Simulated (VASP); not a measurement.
Method: r2SCAN meta-GGA, VASP's PBE PAW potentials (set 64) (plane waves; VASP).

VASP ran on this input.

**KPOINTS**
```
Automatic mesh
0
Gamma
6 6 4
0 0 0
```

INCAR:
```
PREC=Accurate
LASPH=.True.   # aspherical one-centre terms
SIGMA=0.05   # width (eV)
ENCUT=480
EDIFFG=-0.02
METAGGA=R2SCAN
EDIFF=1E-6   # SCF stop (eV)
NSW=60
ISIF=3   # ions, shape and volume
IBRION=2   # conjugate gradients
LREAL=.False.   # projection in real space or not
LCHARG=.False.
LWAVE=.False.
LMIXTAU=.True.
LMAXMIX=4
SYSTEM=ZnS
NELM=100
ALGO=Normal   # blocked Davidson
ISMEAR=0   # Gaussian
```

POSCAR:
```
ZnS
1
    3.7840049732     0.0000000000     0.0000000000
   -1.8920024866     3.2770443936     0.0000000000
    0.0000000000     0.0000000000     6.1963302477
Zn S
2 2
Direct
  0.3333330000   0.6666670000   0.0001339068
  0.6666670000   0.3333330000   0.5001339068
  0.3333330000   0.6666670000   0.3748660932
  0.6666670000   0.3333330000   0.8748660932
```

POTCAR, in this order: Zn S (PBE.64 set). Program: vasp_std.

What VASP printed:

OSZICAR:
```
       N       E                     dE             d eps       ncg     rms          rms(c)
DAV:   1     0.207746557954E+03    0.20775E+03   -0.17298E+04   924   0.193E+03
DAV:   2    -0.222682829480E+02   -0.23001E+03   -0.22437E+03   984   0.383E+02
DAV:   3    -0.433989139315E+02   -0.21131E+02   -0.21054E+02  1116   0.121E+02
DAV:   4    -0.438233955612E+02   -0.42448E+00   -0.42423E+00  1080   0.176E+01
DAV:   5    -0.438309940054E+02   -0.75984E-02   -0.75978E-02  1118   0.224E+00    0.109E+01
DAV:   6    -0.396486110900E+02    0.41824E+01   -0.36977E+00  1104   0.536E+01    0.969E+00
DAV:   7    -0.370000520126E+02    0.26486E+01   -0.12384E+00   960   0.138E+01    0.455E+00
DAV:   8    -0.377285185719E+02   -0.72847E+00   -0.95943E-01   948   0.716E+00    0.160E+00
DAV:   9    -0.377052858964E+02    0.23233E-01   -0.22761E-01   924   0.444E+00    0.944E-01
DAV:  10    -0.376466783206E+02    0.58608E-01   -0.90218E-02   948   0.296E+00    0.454E-01
DAV:  11    -0.376985393986E+02   -0.51861E-01   -0.37804E-02   954   0.189E+00    0.185E-01
DAV:  12    -0.377081480698E+02   -0.96087E-02   -0.18384E-02  1002   0.110E+00    0.957E-02
DAV:  13    -0.377069864784E+02    0.11616E-02   -0.10584E-03  1130   0.370E-01    0.475E-02
DAV:  14    -0.377110686776E+02   -0.40822E-02   -0.67496E-03   978   0.731E-01    0.719E-02
DAV:  15    -0.377117747733E+02   -0.70610E-03   -0.97866E-04  1110   0.408E-01    0.392E-02
DAV:  16    -0.377120500484E+02   -0.27528E-03   -0.31001E-04  1020   0.135E-01    0.952E-03
DAV:  17    -0.377120798560E+02   -0.29808E-04   -0.83379E-06  1104   0.351E-02    0.903E-03
DAV:  18    -0.377120741678E+02    0.56882E-05   -0.55173E-06  1022   0.160E-02    0.263E-03
DAV:  19    -0.377120763979E+02   -0.22301E-05   -0.14419E-06   690   0.109E-02    0.149E-03
DAV:  20    -0.377120738275E+02    0.25704E-05   -0.15139E-07   576   0.497E-03    0.847E-04
DAV:  21    -0.377120740461E+02   -0.21862E-06   -0.61758E-08   606   0.251E-03
   1 F= -.37712074E+02 E0= -.37712074E+02  d E =-.377121E+02
       N       E                     dE             d eps       ncg     rms          rms(c)
DAV:   1    -0.379969872495E+02   -0.28491E+00   -0.42629E+00  1080   0.412E+01    0.394E+00
DAV:   2    -0.377527413880E+02    0.24425E+00   -0.86622E-01  1050   0.215E+01    0.161E+00
DAV:   3    -0.377211521587E+02    0.31589E-01   -0.37874E-02  1114   0.233E+00    0.808E-01
DAV:   4    -0.377129156284E+02    0.82365E-02   -0.23337E-02   924   0.120E+00    0.361E-01
DAV:   5    -0.377000109250E+02    0.12905E-01   -0.25333E-02   924   0.148E+00    0.149E-01
DAV:   6    -0.377168233952E+02   -0.16812E-01   -0.12109E-02   924   0.124E+00    0.416E-02
DAV:   7    -0.377171853367E+02   -0.36194E-03   -0.10113E-03   984   0.477E-01    0.462E-02
DAV:   8    -0.377172273164E+02   -0.41980E-04   -0.29541E-05  1094   0.530E-02    0.336E-02
DAV:   9    -0.377172160006E+02    0.11316E-04   -0.25760E-05  1128   0.625E-02    0.948E-03
DAV:  10    -0.377172210766E+02   -0.50760E-05   -0.11217E-05   966   0.520E-02    0.270E-03
DAV:  11    -0.377172244028E+02   -0.33262E-05   -0.18150E-06   708   0.140E-02    0.138E-03
DAV:  12    -0.377172239843E+02    0.41843E-06   -0.37888E-07   534   0.715E-03
   2 F= -.37717224E+02 E0= -.37717224E+02  d E =-.514994E-02
       N       E                     dE             d eps       ncg     rms          rms(c)
DAV:   1    -0.377554670214E+02   -0.38243E-01   -0.54034E-01  1086   0.141E+01    0.144E+00
DAV:   2    -0.377238645531E+02    0.31602E-01   -0.12595E-01  1050   0.950E+00    0.582E-01
DAV:   3    -0.377199424955E+02    0.39221E-02   -0.46213E-03   966   0.546E-01    0.281E-01
DAV:   4    -0.377190066210E+02    0.93587E-03   -0.24743E-03   924   0.406E-01    0.156E-01
DAV:   5    -0.377179739853E+02    0.10326E-02   -0.19519E-03   924   0.416E-01    0.601E-02
DAV:   6    -0.377190499435E+02   -0.10760E-02   -0.12216E-03   924   0.395E-01    0.163E-02
DAV:   7    -0.377191214992E+02   -0.71556E-04   -0.14039E-04   984   0.157E-01    0.165E-02
DAV:   8    -0.377191315380E+02   -0.10039E-04   -0.59217E-06  1020   0.302E-02    0.116E-02
DAV:   9    -0.377191176638E+02    0.13874E-04   -0.20127E-05   948   0.399E-02    0.121E-02
DAV:  10    -0.377191358670E+02   -0.18203E-04   -0.79896E-06   942   0.296E-02    0.192E-03
DAV:  11    -0.377191351232E+02    0.74382E-06   -0.13031E-07   516   0.415E-03
   3 F= -.37719135E+02 E0= -.37719135E+02  d E =-.706108E-02
       N       E                     dE             d eps       ncg     rms          rms(c)
DAV:   1    -0.377199426124E+02   -0.80675E-03   -0.11407E-02  1086   0.207E+00    0.208E-01
DAV:   2    -0.377191710744E+02    0.77154E-03   -0.25554E-03  1050   0.129E+00    0.840E-02
DAV:   3    -0.377191005728E+02    0.70502E-04   -0.89882E-05   984   0.851E-02    0.411E-02
DAV:   4    -0.377190921063E+02    0.84665E-05   -0.54406E-05   924   0.594E-02    0.213E-02
DAV:   5    -0.377190854394E+02    0.66669E-05   -0.51432E-05   924   0.674E-02    0.829E-03
DAV:   6    -0.377191122627E+02   -0.26823E-04   -0.27817E-05   924   0.595E-02    0.226E-03
DAV:   7    -0.377191151825E+02   -0.29198E-05   -0.22374E-06   736   0.202E-02    0.229E-03
DAV:   8    -0.377191135434E+02    0.16391E-05   -0.30705E-07   492   0.791E-03    0.162E-03
DAV:   9    -0.377191140828E+02   -0.53941E-06   -0.53161E-07   528   0.117E-02
   4 F= -.37719114E+02 E0= -.37719114E+02  d E =-.704004E-02
```

OUTCAR:
```
------------------------ aborting loop because EDIFF is reached ----------------------------------------
  FORCE on cell =-STRESS in cart. coord.  units (eV):
  Direction    XX          YY          ZZ          XY          YZ          ZX
  --------------------------------------------------------------------------------------
  Total       -0.0101317     -0.0101317      0.0269429      0.0000000      0.0000000      0.0000000
  in kB       -0.2071074     -0.2071074      0.5507548      0.0000000      0.0000000      0.0000000
  external PRESSURE =       0.0455133 kB  Pullay stress =       0.0000000 kB
  volume of cell :       78.38
      direct lattice vectors                 reciprocal lattice vectors
     3.808334798  0.000000000  0.000000000     0.262581956  0.151601765 -0.000000000
    -1.904167399  3.298114639  0.000000000     0.000000000  0.303203530 -0.000000000
     0.000000000  0.000000000  6.240163627     0.000000000  0.000000000  0.160252208
  FREE ENERGIE OF THE ION-ELECTRON SYSTEM (eV)
  ---------------------------------------------------
  free  energy   TOTEN  =       -37.7191140828 eV

  energy  without entropy=      -37.7191140828  energy(sigma->0) =      -37.71911408

 reached required accuracy - stopping structural energy minimisation
```
(Selected blocks of OUTCAR.)

CONTCAR:
```
ZnS
   1.00000000000000
     3.8083347975083468    0.0000000000000000    0.0000000000000000
    -1.9041673987541734    3.2981146387252060    0.0000000000000000
     0.0000000000000000    0.0000000000000000    6.2401636268830991
  Zn              S
     2     2
Direct
     0.3333330000000032    0.6666669999999968    0.0002008636833439
     0.6666669999999968    0.3333330000000032    0.5002008636833438
     0.3333330000000032    0.6666669999999968    0.3747991363166561
     0.6666669999999968    0.3333330000000032    0.8747991363166562
```

Energy and stress use the plane-wave basis of the starting cell.

The compound is ZnS in the wurtzite structure, the high-temperature form. This run relaxes it. Symmetry was kept, so distortions that lower it aren't found. The start is the result of an earlier pass.
